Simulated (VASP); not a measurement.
ZrSe₂ (1T layered) is relaxed at rising pressure, each step from the one before. Symmetry mostly holds the structure type, and other phases were not tried. The mesh follows the cell, and a change of mesh leaves a small step in the series.

```cif
data_Se2Zr
_chemical_formula_sum 'Zr1 Se2'
_space_group_name_H-M_alt 'P 1'
_space_group_IT_number 1
_cell_length_a 3.69554
_cell_length_b 3.69554
_cell_length_c 5.94223
_cell_angle_alpha 90.000
_cell_angle_beta 90.000
_cell_angle_gamma 120.000
loop_
_space_group_symop_operation_xyz
  'x, y, z'
loop_
_atom_site_label
_atom_site_type_symbol
_atom_site_fract_x
_atom_site_fract_y
_atom_site_fract_z
_atom_site_occupancy
Zr1 Zr 0.00000 0.00000 0.00000 1
Se1 Se 0.33333 0.66667 0.26689 1
Se2 Se 0.66667 0.33333 0.73311 1
```

Calculation: LDA (Ceperley-Alder, Perdew-Zunger), VASP's LDA PAW potentials (set 64) (plane waves; VASP). Settings: 500 eV cut-off, 10×10×5 Γ-centred mesh, first-order Methfessel-Paxton smearing of 0.10 eV, potentials Zr_sv Se.

```
P (GPa)  V (Å³/atom)  H − H(0) (eV/atom)  space group  gap on the mesh (eV)   k-mesh
-------  -----------  ------------------  -----------  --------------------  -------
0              23.43               0.000        P-3m1                  0.00  10×10×5
5              21.32               0.694        P-3m1                  0.00  10×10×6
10             20.05               1.339        P-3m1                  0.00  10×10×6
20             18.29               2.532        P-3m1                  0.00  10×10×6
30             17.04               3.632        P-3m1                  0.00  11×11×6
45             15.71               5.163        P-3m1                  0.00  11×11×6
```

Pressures at which the relaxation failed are left out.

The compound is ZrSe2 in the 1T layered structure.
